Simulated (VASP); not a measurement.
Here is the system:

```xyz
12
Lattice="4.3850 0.0000 0.0000 2.9233 3.2684 0.0000 0.0000 0.0000 24.4838" Properties=species:S:1:pos:R:3 pbc="T T T"
Cu     2.5579     1.1439     7.8387
Cu     4.7504     2.1245     8.6393
Cu     6.9429     3.1050     9.4399
Cu     1.8271     0.8171    10.2404
Cu     4.0196     1.7976    11.0410
Cu     6.2121     2.7781    11.8416
Cu     1.0963     0.4903    12.6422
Cu     3.2888     1.4708    13.4428
Cu     5.4813     2.4513    14.2434
Cu     0.3654     0.1634    15.0440
Cu     2.5579     1.1439    15.8446
Cu     4.7504     2.1245    16.6452
```

These are r2SCAN meta-GGA, VASP's PBE PAW potentials (set 64) (plane waves; VASP 6.6.1) values and carry that method's errors. Settings: PREC = Normal, EDIFF = 1E-5, 400 eV cut-off, 9×9×1 Γ-centred mesh, first-order Methfessel-Paxton smearing of 0.10 eV, potentials Cu.

Q: The ions are relaxed. What does this cell relax into?

A: 
```xyz
12
Lattice="4.3850 0.0000 0.0000 2.9233 3.2684 0.0000 0.0000 0.0000 24.4838" Properties=species:S:1:pos:R:3 pbc="T T T"
Cu     2.5445     1.1379     7.9730
Cu     4.7510     2.1247     8.6515
Cu     6.9567     3.1111     9.4021
Cu     1.8028     0.8062    10.2494
Cu     4.0020     1.7898    11.0464
Cu     6.2068     2.7757    11.8425
Cu     1.1016     0.4926    12.6413
Cu     3.3063     1.4786    13.4374
Cu     5.5055     2.4622    14.2345
Cu     0.3516     0.1572    15.0817
Cu     2.5573     1.1437    15.8323
Cu     4.7638     2.1305    16.5108
```

Q: How much energy does the relaxation gain?

A: The energy (σ→0) changes by -11.2 meV/atom, in 18 ionic steps.

| step | E(σ→0) (eV) | max force (eV/Å) | pressure (GPa) | volume (Å³) |
|---|---|---|---|---|
| 1 | -126.4044 | 0.585 | 1.00 | 350.90 |
| 2 | -126.4628 | 0.504 | -1.65 | 350.90 |
| 3 | -126.5054 | 0.335 | -1.35 | 350.90 |
| 4 | -126.5129 | 0.197 | -1.56 | 350.90 |
| 5 | -126.5132 | 0.213 | -1.54 | 350.90 |
| 6 | -126.5273 | 0.155 | -1.56 | 350.90 |
| 7 | -126.5310 | 0.123 | -1.43 | 350.90 |
| 8 | -126.5314 | 0.138 | -1.31 | 350.90 |
| 9 | -126.5310 | 0.169 | -1.37 | 350.90 |
| 10 | -126.5317 | 0.143 | -1.40 | 350.90 |
| 11 | -126.5359 | 0.078 | -1.33 | 350.90 |
| 12 | -126.5362 | 0.059 | -1.31 | 350.90 |
| 13 | -126.5363 | 0.056 | -1.32 | 350.90 |
| 14 | -126.5363 | 0.058 | -1.33 | 350.90 |
| 15 | -126.5363 | 0.060 | -1.32 | 350.90 |
| 16 | -126.5379 | 0.054 | -1.27 | 350.90 |
| 17 | -126.5386 | 0.050 | -1.20 | 350.90 |
| 18 | -126.5394 | 0.020 | -1.18 | 350.90 |

The cell is a thin slab with vacuum, built from Cu (fcc): (210) face.
